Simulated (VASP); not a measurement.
# Settings for SOF₂: dipole of a molecule

SOF₂, molecule in box, 4 atoms in the cell. PBE; PAW potentials O, S, F (PBE set). VASP 6.6.1.

Wanted: dipole moment within 0.02 D; HOMO under the vacuum level within 0.05 eV; forces within 0.02 eV/Å.

Starting geometry: molecule relaxed first with the same functional.

POSCAR of the starting run:
```
SOF2
1.0
   12.3300000000      0.0000000000      0.0000000000
    0.0000000000     12.3300000000      0.0000000000
    0.0000000000      0.0000000000     12.3300000000
O S F
1 1 2
Direct
    0.5851389135      0.4903730736      0.4055368392
    0.4966015976      0.4501313698      0.4686684119
    0.4148610865      0.5522104169      0.4888996780
    0.5375609943      0.4477895831      0.5944631608
```

The series start from vacuum between images (Å): 10; correction: IDIPOL 4 with LDIPOL; Cutoff ENCUT (eV): 525; SCF threshold EDIFF (eV): 1e-6; PREC: Accurate; LREAL: .FALSE.. Each series keeps the choices made before it, and each single choice may use up half of a tolerance.

## Vacuum between images (Å)

| Vacuum between images (Å) | Dipole moment (D) | HOMO under the vacuum level (eV) | Forces, largest deviation (eV/Å) | SCF iterations | Time (s) |
|---|---|---|---|---|---|
| 6 | 1.590 | 8.451 | 0.008 | 21 | 6.5 |
| 8 | 1.589 | 8.451 | 0.001 | 23 | 14 |
| 10 | 1.589 | 8.451 | 0.001 | 24 | 29 |
| 15 (reference) | 1.589 | 8.451 | 0.000 | 26 | 148 |

Chosen: 6, the loosest value from which every tighter one stays within half of the tolerance.

## Correction

| Correction | Dipole moment (D) | HOMO under the vacuum level (eV) | Forces, largest deviation (eV/Å) | SCF iterations | Time (s) |
|---|---|---|---|---|---|
| IDIPOL 4 with LDIPOL | 1.590 | 8.451 | 0.000 | 21 | 6.5 |
| IDIPOL 4 alone | 1.634 | 8.444 | 0.031 | 21 | 8.7 |
| IDIPOL 4, no DIPOL | no result | no result | no result | 120 | 42 |

Chosen: IDIPOL 4 with LDIPOL; no other choice that stays within half of the tolerance saves 30 % of the time.

## Cutoff ENCUT (eV)

| Cutoff ENCUT (eV) | Dipole moment (D) | HOMO under the vacuum level (eV) | Forces, largest deviation (eV/Å) | SCF iterations | Time (s) |
|---|---|---|---|---|---|
| 400 | 1.597 | 8.470 | 0.031 | 21 | 5.3 |
| 460 | 1.591 | 8.454 | 0.024 | 21 | 7.1 |
| 525 | 1.590 | 8.451 | 0.024 | 21 | 6.5 |
| 725 (reference) | 1.592 | 8.456 | 0.000 | 21 | 17 |

Chosen: 725; the next looser run is off by more than half of the tolerance, so convergence isn't shown beyond this value.

## SCF threshold EDIFF (eV)

| SCF threshold EDIFF (eV) | Dipole moment (D) | HOMO under the vacuum level (eV) | Forces, largest deviation (eV/Å) | SCF iterations | Time (s) |
|---|---|---|---|---|---|
| 0.0001 | 1.591 | 8.455 | 0.000 | 17 | 13 |
| 1e-5 | 1.592 | 8.455 | 0.000 | 19 | 14 |
| 1e-6 | 1.592 | 8.456 | 0.000 | 21 | 17 |
| 1e-7 (reference) | 1.591 | 8.456 | 0.000 | 23 | 16 |

Chosen: 0.0001.

## PREC

| PREC | Dipole moment (D) | HOMO under the vacuum level (eV) | Forces, largest deviation (eV/Å) | SCF iterations | Time (s) |
|---|---|---|---|---|---|
| Accurate | 1.591 | 8.455 | 0.000 | 17 | 13 |
| Normal | 1.591 | 8.455 | 0.002 | 17 | 4.6 |

Chosen: Normal, the fastest of those that stay within half of the tolerance.

## LREAL

| LREAL | Dipole moment (D) | HOMO under the vacuum level (eV) | Forces, largest deviation (eV/Å) | SCF iterations | Time (s) |
|---|---|---|---|---|---|
| .FALSE. | 1.591 | 8.455 | 0.000 | 17 | 4.6 |
| Auto | 1.591 | 8.455 | 0.016 | 17 | 4.5 |

Chosen: .FALSE..

## All choices together

| Input | Dipole moment (D) | HOMO under the vacuum level (eV) | Forces, largest deviation (eV/Å) | Time (s) |
|---|---|---|---|---|
| program defaults, 6 A between images, energy correction only (naive) | 1.634 | 8.462 | 0.030 | 2.1 |
| chosen settings | 1.591 | 8.455 | 0.008 | 4.6 |
| reference settings throughout | 1.591 | 8.455 | 0.000 | 192 |

The chosen settings stay within the tolerance of the reference run, but the reference itself isn't shown to be converged in: Cutoff ENCUT (eV).

## The input

INCAR:
```
  PREC = Normal
  ENCUT = 725
  EDIFF = 1E-4
  ISMEAR = 0
  SIGMA = 0.01
  LREAL = F
  LASPH = T
  ALGO = Normal
  NELM = 120
  LWAVE = F
  LCHARG = F
  GGA = PE
  ISYM = 0
  IDIPOL = 4
  DIPOL = 0.5 0.5 0.5
  LDIPOL = T
  LVHAR = T
```

KPOINTS:
```
Automatic mesh
0
Gamma
  1 1 1
  0 0 0
```

POSCAR:
```
SOF2
1.0
    8.3300000000      0.0000000000      0.0000000000
    0.0000000000      8.3300000000      0.0000000000
    0.0000000000      0.0000000000      8.3300000000
O S F
1 1 2
Direct
    0.6260219452      0.4857502998      0.3601763778
    0.4949697116      0.4261848486      0.4536232315
    0.3739780548      0.5772814454      0.4835693914
    0.5555974861      0.4227185546      0.6398236222
```

Commands:
```
cat potpaw_PBE.64/O/POTCAR potpaw_PBE.64/S/POTCAR potpaw_PBE.64/F/POTCAR > POTCAR
mpirun -np 4 vasp_gam > vasp.out
```

The chosen input took VASP 6.6.1 4.6 s on 4 cores (Intel Xeon 6975P-C (Granite Rapids)), a shared host.

## An input that fails: box far too small (2 A between images)

It runs to its end, but against the unchanged starting input it is off by 0.902 D in the dipole moment, 0.851 eV in the HOMO under the vacuum level, 3.419 eV/Å in the forces.

Vacuum between images (Å): 10 becomes 2.

Changes against the starting input:
```
(POSCAR)
-   12.3300000000      0.0000000000      0.0000000000
-    0.0000000000     12.3300000000      0.0000000000
-    0.0000000000      0.0000000000     12.3300000000
+    4.3300000000      0.0000000000      0.0000000000
+    0.0000000000      4.3300000000      0.0000000000
+    0.0000000000      0.0000000000      4.3300000000
-    0.5851389135      0.4903730736      0.4055368392
-    0.4966015976      0.4501313698      0.4686684119
-    0.4148610865      0.5522104169      0.4888996780
-    0.5375609943      0.4477895831      0.5944631608
+    0.7424394466      0.4725866044      0.2310090594
+    0.4903227940      0.3579953324      0.4107809511
+    0.2575605534      0.6486730809      0.4683910000
+    0.6069577504      0.3513269191      0.7689909406
```
